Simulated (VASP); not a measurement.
Given:

```
CrO2
1.0
    4.44676     0.00000     0.00000
    0.00000     4.44676     0.00000
    0.00000     0.00000     2.92554
Cr O
2 4
Direct
  0.00000   0.00000   0.00000
  0.50000   0.50000   0.50000
  0.30365   0.30365   0.00000
  0.80365   0.19635   0.50000
  0.19635   0.80365   0.50000
  0.69635   0.69635   0.00000
```
Starting moments (μB, in the order of the record's atoms Cr Cr O O O O): 2.1 2.1 -0.1 -0.1 -0.1 -0.1.

Calculation: PBE GGA, VASP's PBE PAW potentials (set 64) (plane waves; VASP). Run with 600 eV cut-off, 10×10×16 Γ-centred mesh, first-order Methfessel-Paxton smearing of 0.10 eV, potentials Cr_pv O.

Each row applies one change to this cell, which was relaxed at other settings and keeps the small stress of the first row; at a fixed cut-off the stress holds a Pulay part, so it need not integrate to ΔE exactly. Stress is in GPa, positive when the cell is compressed.

```tsv
change	ΔE (meV/atom)	σxx	σyy	σzz	largest shear component, with its sign (GPa)	largest force (eV/Å)	moment (μB)
none	0.0	-0.21	-0.21	-0.26	0.00	0.014	4.00
biaxial strain of +0.5 % in the xy plane with the ions relaxed	0.6	-2.65	-2.65	-1.88	0.00	0.002	4.00
biaxial strain of -0.5 % in the xy plane with the ions relaxed	0.9	2.33	2.33	1.37	0.00	0.002	4.00
biaxial strain of +1.0 % in the xy plane with the ions relaxed	2.6	-4.89	-4.89	-3.34	0.00	0.001	4.00
biaxial strain of -1.0 % in the xy plane with the ions relaxed	3.4	5.04	5.04	3.13	0.00	0.001	4.00
biaxial strain of +1.5 % in the xy plane with the ions relaxed	5.9	-7.02	-7.02	-4.73	0.00	0.001	4.00
biaxial strain of -1.5 % in the xy plane with the ions relaxed	…	…	…	…	…	…	…
biaxial strain of +2.0 % in the xy plane with the ions relaxed	10.5	-8.97	-8.97	-6.02	0.00	0.001	4.00
biaxial strain of -2.0 % in the xy plane with the ions relaxed	13.4	10.95	10.95	6.99	0.00	0.001	4.00
biaxial strain of +2.5 % in the xy plane with the ions relaxed	16.3	-10.80	-10.80	-7.23	0.00	0.002	4.00
biaxial strain of -2.5 % in the xy plane with the ions relaxed	21.1	14.15	14.15	9.10	0.00	0.000	4.00
biaxial strain of +3.0 % in the xy plane with the ions relaxed	…	…	…	…	…	…	…
biaxial strain of -3.0 % in the xy plane with the ions relaxed	30.7	17.52	17.52	11.34	0.00	0.000	4.00
```

Problem. Fill in the missing entries.

Solution. 
- biaxial strain of +3.0 % in the xy plane with the ions relaxed, ΔE (meV/atom): 23.2
- biaxial strain of +3.0 % in the xy plane with the ions relaxed, σxx: -12.47
- biaxial strain of +3.0 % in the xy plane with the ions relaxed, σyy: -12.47
- biaxial strain of +3.0 % in the xy plane with the ions relaxed, σzz: -8.38
- biaxial strain of +3.0 % in the xy plane with the ions relaxed, largest shear component, with its sign (GPa): 0.00
- biaxial strain of +3.0 % in the xy plane with the ions relaxed, largest force (eV/Å): 0.003
- biaxial strain of +3.0 % in the xy plane with the ions relaxed, moment (μB): 4.00
- biaxial strain of -1.5 % in the xy plane with the ions relaxed, ΔE (meV/atom): 7.6
- biaxial strain of -1.5 % in the xy plane with the ions relaxed, σxx: 7.91
- biaxial strain of -1.5 % in the xy plane with the ions relaxed, σyy: 7.91
- biaxial strain of -1.5 % in the xy plane with the ions relaxed, σzz: 4.99
- biaxial strain of -1.5 % in the xy plane with the ions relaxed, largest shear component, with its sign (GPa): 0.00
- biaxial strain of -1.5 % in the xy plane with the ions relaxed, largest force (eV/Å): 0.002
- biaxial strain of -1.5 % in the xy plane with the ions relaxed, moment (μB): 4.00

Failed runs are left out, and for metals the shear rows, which the mesh's noise covers.

The compound is CrO2 in the rutile structure. The spin order is the one that the start imposed; others were not tried in this run.
